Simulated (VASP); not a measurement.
# LuSe2 (R-3m) in VASP: notebook

Runs on LuSe2. Level: PBEsol. Tasks: relaxation of cell and atoms, single point, relaxation of shape and atoms at fixed volume.

Everything below comes from runs of VASP 6.6.1. Logs are shortened: lines on timing, memory, paths and dates and some standing lists are left out, and cuts for length are marked.

### 1 The cell of the first run

Symmetry: R-3m, No. 166, trigonal system. The conventional cell has a = 4.147 Å, b = 4.147 Å, c = 18.806 Å, α = 90.00°, β = 90.00°, γ = 120.00°. Lu (site symmetry -3m) has 6 Se at 2.84 Å within 3.7 Å. Within 3.7 Å of Se (site symmetry 3m) lie 3 Lu at 2.84 Å.

### 2 Relaxation of cell and atoms, PBEsol

File INCAR:

```
SYSTEM = LuSe2
PREC = Accurate
ENCUT = 600
EDIFF = 1E-6
ISMEAR = 0
SIGMA = 0.05
LREAL = .FALSE.
LASPH = .TRUE.
NELM = 100
ALGO = Normal
ISIF = 3
LWAVE = .FALSE.
LCHARG = .FALSE.
GGA = PS
IBRION = 2
NSW = 80
EDIFFG = -0.01
```

File KPOINTS:

```
Automatic mesh
0
G
  10 10 10
  0 0 0
```

File POSCAR:

```
LuSe2
1.0
    2.0733689559      1.1970601248      6.2685752328
   -2.0733689559      1.1970601248      6.2685752328
    0.0000000000     -2.3941202496      6.2685752328
Lu Se
1 2
Direct
    0.0000000000      0.0000000000      0.0000000000
    0.2520000000      0.2520000000      0.2520000000
    0.7480000000      0.7480000000      0.7480000000
```

Potentials or basis: VASP PAW PBE potentials, release 64 (Lu, Se).

Run with:

```bash
$ cat potpaw_PBE.64/Lu/POTCAR potpaw_PBE.64/Se/POTCAR > POTCAR
$ mpirun -np 1 vasp_std > vasp.out
```

OUTCAR:

```text
SYSTEM = LuSe2
   PREC = Accurate
   ENCUT = 600
   EDIFF = 1E-6
   ISMEAR = 0
   LREAL = .FALSE.
   LASPH = .TRUE.
   NELM = 100
   ISIF = 3
   GGA = PS
   IBRION = 2
   NSW = 80
   EDIFFG = -0.01

 ion  position               nearest neighbor table
   1  0.000  0.000  0.000-   3 2.84   2 2.84   3 2.84   3 2.84   2 2.84   2 2.84
   2  0.252  0.252  0.252-   1 2.84   1 2.84   1 2.84
   3  0.748  0.748  0.748-   1 2.84   1 2.84   1 2.84

  LATTYP: Found a trigonal (rhomboedric) cell.
 ALAT       =     6.7102047077
 COS(alpha) =     0.8090535273

  Lattice vectors:

 A1 = (   2.0733689559,   1.1970601248,   6.2685752328)
 A2 = (  -2.0733689559,   1.1970601248,   6.2685752328)
 A3 = (   0.0000000000,  -2.3941202496,   6.2685752328)

Analysis of symmetry for initial positions (statically):
=====================================================================
 Subroutine PRICEL returns:
 Original cell was already a primitive cell.

 Routine SETGRP: Setting up the symmetry group for a
 trigonal (rhombohedral) supercell.

 Subroutine GETGRP returns: Found 12 space group operations
 (whereof 12 operations were pure point group operations)
 out of a pool of 12 trial point group operations.

The static configuration has the point symmetry D_3d.

Analysis of symmetry for dynamics (positions and initial velocities):
=====================================================================
 Subroutine PRICEL returns:
 Original cell was already a primitive cell.

 Routine SETGRP: Setting up the symmetry group for a
 trigonal (rhombohedral) supercell.

 Subroutine GETGRP returns: Found 12 space group operations
 (whereof 12 operations were pure point group operations)
 out of a pool of 12 trial point group operations.

The dynamic configuration has the point symmetry D_3d.

 Subroutine INISYM returns: Found 12 space group operations
 (whereof 12 operations are pure point group operations),
 and found     1 'primitive' translations

----------------------------------------------------------------------------------------

                                     Primitive cell

  volume of cell :      93.3496

  direct lattice vectors                    reciprocal lattice vectors
     2.073368956  1.197060125  6.268575233     0.241153413  0.139229988  0.053175294
    -2.073368956  1.197060125  6.268575233    -0.241153413  0.139229988  0.053175294
     0.000000000 -2.394120250  6.268575233     0.000000000 -0.278459976  0.053175294

  length of vectors
     6.710204708  6.710204708  6.710204708     0.283491746  0.283491746  0.283491746

  position of ions in fractional coordinates (direct lattice)
     0.000000000  0.000000000  0.000000000
     0.252000000  0.252000000  0.252000000
     0.748000000  0.748000000  0.748000000

  ion indices of the primitive-cell ions
   primitive index   ion index
                 1           1
                 2           2
                 3           3

----------------------------------------------------------------------------------------

 KPOINTS: Automatic mesh

Automatic generation of k-mesh.
 Grid dimensions read from file:
 generate k-points for:   10   10   10

 Generating k-lattice:

  Cartesian coordinates                     Fractional coordinates (reciprocal lattice)
     0.024115341  0.013922999  0.005317529     0.100000000  0.000000000  0.000000000
    -0.024115341  0.013922999  0.005317529     0.000000000  0.100000000  0.000000000
     0.000000000 -0.027845998  0.005317529     0.000000000  0.000000000  0.100000000

  Length of vectors
     0.028349175  0.028349175  0.028349175

  Shift w.r.t. Gamma in fractional coordinates (k-lattice)
     0.000000000  0.000000000  0.000000000

 Subroutine IBZKPT returns following result:
 ===========================================

 Found    116 irreducible k-points:

 Following reciprocal coordinates:
            Coordinates               Weight
  0.000000  0.000000  0.000000      1.000000
  0.100000 -0.000000  0.000000      6.000000
  0.200000 -0.000000  0.000000      6.000000
  0.300000 -0.000000  0.000000      6.000000
  0.400000 -0.000000  0.000000      6.000000
  0.500000 -0.000000  0.000000      3.000000
[... 16 lines left out ...]
  0.300000  0.300000  0.000000      6.000000
  0.400000  0.300000  0.000000     12.000000
 [... further k-points ...]
   k-points           NKPTS =    116   k-points in BZ     NKDIM =    116   number of bands    NBANDS=     22
   number of dos      NEDOS =    301   number of ions     NIONS =      3
   total plane-waves  NPLWV = 157464
   dimension x,y,z NGX =    54 NGY =   54 NGZ =   54
   dimension x,y,z NGXF=   108 NGYF=  108 NGZF=  108
   ions per type =               1   2
   NGX,Y,Z   is equivalent  to a cutoff of  13.38, 13.38, 13.38 a.u.
   NGXF,Y,Z  is equivalent  to a cutoff of  26.76, 26.76, 26.76 a.u.
 SYSTEM =  LuSe2
   PREC   = accura    normal or accurate (medium, high low for compatibility)
   ISTART =      0    job   : 0-new  1-cont  2-samecut
   ICHARG =      2    charge: 1-file 2-atom 10-const
   ISPIN  =      1    spin polarized calculation?
   LNONCOLLINEAR =      F non collinear calculations
   LSORBIT =      F    spin-orbit coupling
   LASPH  =      T    aspherical Exc in radial PAW
   ENCUT  =  600.0 eV  44.10 Ry    6.64 a.u.  13.40 13.40 13.40*2*pi/ulx,y,z
   NELM   =    100;   NELMIN=  2; NELMDL= -5     # of ELM steps
   EDIFF  = 0.1E-05   stopping-criterion for ELM
   LREAL  =      F    real-space projection
   EDIFFG = -.1E-01   stopping-criterion for IOM
   NSW    =     80    number of steps for IOM
   IBRION =      2    ionic relax: 0-MD 1-quasi-New 2-CG
   NFREE  =      1    steps in history (QN), initial steepest desc. (CG)
   ISIF   =      3    stress and relaxation
   ISYM   =      2    0-nonsym 1-usesym 2-fastsym
   POTIM  = 0.5000    time-step for ionic-motion
   TEBEG  =    0.0;   TEEND  =   0.0 temperature during run
   PSTRESS=    0.0 pullay stress
   NELECT =      37.0000    total number of electrons
   NUPDOWN=      -1.0000    fix difference up-down
   EMIN   =  10.00;   EMAX   =-10.00  energy-range for DOS
   EFERMI =   0.00;   METHOD = LEGACY
   ISMEAR =     0;   SIGMA  =   0.05  broadening in eV -4-tet -1-fermi 0-gaus
   EFERMI_NEDOS =   21; number of points for ismear=-14 and -15
   IALGO  =     38    algorithm
   IMIX   =      4    mixing-type and parameters
     AMIX     =   0.40;   BMIX     =  1.00
     AMIX_MAG =   1.60;   BMIX_MAG =  1.00
  volume/ion in A,a.u.               =      31.12       209.98
  Fermi-wavevector in a.u.,A,eV,Ry     =   1.202554  2.272497 19.675871  1.446136
  Thomas-Fermi vector in A             =   2.338332
   LORBIT       =      0    0 simple, 1 ext, 2 COOP (PROOUT), +10 PAW based schemes
   GGA     = PS    functional components
   LHFCALC =     F    Hartree Fock is set to
   AEXX    =    0.0000 exact exchange contribution
   IVDW    =     0    specifies the selected vdW correction
   LEPSILON=     F    determine dielectric tensor
   LRPA    =     F    only Hartree local field effects (RPA)
 conjugate gradient relaxation of ions
 non-spin polarized calculation
 Gauss-broadening in eV      SIGMA  =   0.05
  energy-cutoff  :      600.00
  volume of cell :       93.35
 maximum number of plane-waves:      3136
 NGX is ok and might be reduce to    54
   NGX = 27   NGY = 27   NGZ = 27

--------------------------------------- Ionic step        1  -------------------------------------------

 number of electron      37.0000001 magnetization

 Free energy of the ion-electron system (eV)
  ---------------------------------------------------
  ext. energy  EPLUGINS =         0.00000000
  ---------------------------------------------------
  free energy    TOTEN  =       -16.11499622 eV

  energy without entropy =      -16.11082579  energy(sigma->0) =      -16.11291101

------------------------ aborting loop because EDIFF is reached ----------------------------------------

  FORCE on cell =-STRESS in cart. coord.  units (eV):
  Direction    XX          YY          ZZ          XY          YZ          ZX
  --------------------------------------------------------------------------------------
  -------------------------------------------------------------------------------------
  Total       -2.8987588     -2.8987588     -2.5587164      0.0000000      0.0000000      0.0000000
  in kB      -49.7519388    -49.7519388    -43.9157272      0.0000000      0.0000000      0.0000000
  external PRESSURE =     -47.8065349 kB  Pullay stress =       0.0000000 kB
[... 92 lines left out ...]
  FREE ENERGIE OF THE ION-ELECTRON SYSTEM (eV)
  ---------------------------------------------------
  free  energy   TOTEN  =       -16.2608844532 eV

  energy  without entropy=      -16.2570103739  energy(sigma->0) =      -16.25894741

 E-fermi :   1.9594     XC(G=0): -10.0889

 val. band max:        1.9471223869   @ k =   0.5000   0.3000   0.1000
 cond. band min:       1.9620722092   @ k =   0.5000   0.5000   0.2000
 fundamental gap:      0.0149498223
 Fermi energy:         1.9593934648

 k-point     1 :       0.0000    0.0000    0.0000
  band No.  band energies     occupation
      1     -53.0818      2.00000
      2     -23.8383      2.00000
      3     -23.7232      2.00000
      4     -23.7232      2.00000
      5     -10.8148      2.00000
      6      -9.1223      2.00000
[... 574 lines left out ...]
      6      -9.4403      2.00000
[... 14 lines left out ...]
     21       6.4195      0.00000
     22       7.3434      0.00000

 [... further k-points ...]

[... ionic steps 4 to 17 ...]

--------------------------------------- Ionic step       18  -------------------------------------------

 number of electron      37.0000002 magnetization

------------------------ aborting loop because EDIFF is reached ----------------------------------------

  FORCE on cell =-STRESS in cart. coord.  units (eV):
  Direction    XX          YY          ZZ          XY          YZ          ZX
  --------------------------------------------------------------------------------------
  -------------------------------------------------------------------------------------
  Total        0.0624925      0.0624925      0.0391044      0.0000000      0.0000000      0.0000000
  in kB        1.2907231      1.2907231      0.8076638      0.0000000      0.0000000      0.0000000
  external PRESSURE =       1.1297033 kB  Pullay stress =       0.0000000 kB
[... 59 lines left out ...]
  energy  without entropy=      -16.3177100611  energy(sigma->0) =      -16.31927742

--------------------------------------- Ionic step       20  -------------------------------------------

 number of electron      37.0000002 magnetization

 Free energy of the ion-electron system (eV)
  ---------------------------------------------------
  ext. energy  EPLUGINS =         0.00000000
  ---------------------------------------------------
  free energy    TOTEN  =       -16.32109239 eV

  energy without entropy =      -16.31792991  energy(sigma->0) =      -16.31951115

 E-fermi :   1.8716     XC(G=0):  -9.9076

 val. band max:        1.8691675021   @ k =   0.2000   0.1000   0.1000
 cond. band min:       1.8765419782   @ k =   0.3000   0.1000   0.0000
 fundamental gap:      0.0073744760
 Fermi energy:         1.8716066396

 k-point     1 :       0.0000    0.0000    0.0000
  band No.  band energies     occupation
      1     -53.3913      2.00000
      2     -24.1422      2.00000
      3     -24.0372      2.00000
      4     -24.0372      2.00000
      5     -10.9411      2.00000
      6      -9.1768      2.00000
[... 574 lines left out ...]
      6      -9.6030      2.00000
[... 14 lines left out ...]
     21       6.2306      0.00000
     22       6.7339      0.00000

 [... further k-points ...]
[... 5 lines left out ...]
  --------------------------------------------------------------------------------------
  -------------------------------------------------------------------------------------
  Total        0.0203789      0.0203789      0.0052615      0.0000000      0.0000000      0.0000000
  in kB        0.4203033      0.4203033      0.1085149      0.0000000      0.0000000      0.0000000
  external PRESSURE =       0.3163738 kB  Pullay stress =       0.0000000 kB
[... 18 lines left out ...]
  FREE ENERGIE OF THE ION-ELECTRON SYSTEM (eV)
  ---------------------------------------------------
  free  energy   TOTEN  =       -16.3210923867 eV

  energy  without entropy=      -16.3179299107  energy(sigma->0) =      -16.31951115

 reached required accuracy - stopping structural energy minimisation
```

Wall time 2.3 h (1 thread of Intel Xeon Platinum 8488C (Sapphire Rapids), shared host); peak memory 0.69 GiB.

What came out:

| Item | Value |
| --- | --- |
| Free energy | -16.3211 eV |
| Relaxed volume | 25.89 Å³/atom |
| Relaxed cell | a = 5.876 Å, b = 5.876 Å, c = 5.876 Å, α = 40.65°, β = 40.65°, γ = 40.65° |
| Space group after relaxing (to 0.1 Å) | R-3m (No. 166) |
| Energy gained by relaxing | 68.7 meV/atom |
| Ionic steps | 20 |
| Pressure after relaxing | 0.0 GPa |
| Largest force after relaxing | 0.006 eV/Å |
| Band gap on the k mesh | zero (an odd number of electrons rules out a gap without spin polarisation) |

Forces on the atoms (eV/Å):
```
Lu   0.000  0.000  0.000
Se   0.000  0.000 -0.006
Se   0.000  0.000  0.006
```

Step by step:
```
step  energy change (eV)  largest force (eV/Å)  pressure (GPa)  volume (Å³)
   1              0.0000                0.5160           -4.78        93.35
   2             -0.1111                0.6447            3.08        81.36
   3             -0.1459                0.2243           -0.13        85.00
   4             -0.1458                0.2072           -0.27        85.16
   5             -0.1507                0.1964           -0.28        84.69
   6             -0.1641                0.1596           -0.19        83.30
   7             -0.1825                0.0614           -0.16        80.55
   8             -0.1631                0.2164            0.99        75.22
   9             -0.1859                0.0186            0.26        79.11
  10             -0.1868                0.1554           -1.02        79.96
  11             -0.1881                0.0792           -0.49        79.58
  12             -0.1909                0.0731           -0.58        79.31
  13             -0.1995                0.0667           -0.31        78.46
  14             -0.2038                0.0567            0.20        76.57
  15             -0.2053                0.0565            0.03        77.28
  16             -0.2057                0.0340           -0.02        77.38
  17             -0.2059                0.0184            0.01        77.44
  18             -0.2061                0.0122            0.11        77.57
  19             -0.2058                0.0139           -0.16        78.06
  20             -0.2061                0.0064            0.03        77.68
```

Final structure:
```
Lu Se
1.0
     2.04104    1.17839    5.38313
    -2.04104    1.17839    5.38313
     0.00000   -2.35679    5.38313
Lu Se
1 2
Direct
  0.00000 0.00000 0.00000
  0.24440 0.24440 0.24440
  0.75560 0.75560 0.75560
```

Levels at points of the mesh, in eV from the Fermi level:
```csv
k point,band 16,band 17,band 18,band 19,band 20,band 21,band 22
"(0.00, 0.00, 0.00)",-2.12,0.36,0.36,1.17,3.22,3.22,3.99
"(0.50, 0.00, 0.00)",-2.34,-1.99,-1.19,-0.57,3.25,4.78,4.94
"(0.50, 0.50, 0.00)",-1.44,-1.21,-0.23,0.14,1.97,4.31,5.02
"(0.50, 0.50, 0.50)",-1.81,-1.43,-0.27,-0.27,2.88,3.39,3.39
```

Caveat: the volume moved by over 15 % at a fixed basis, so the end points are rough; the PAW data sets were made with another functional, which shifts forces and pressure a little; spin-orbit coupling is left out, which moves the levels of the heavy elements.

(Part 1 of 2 ends here.)
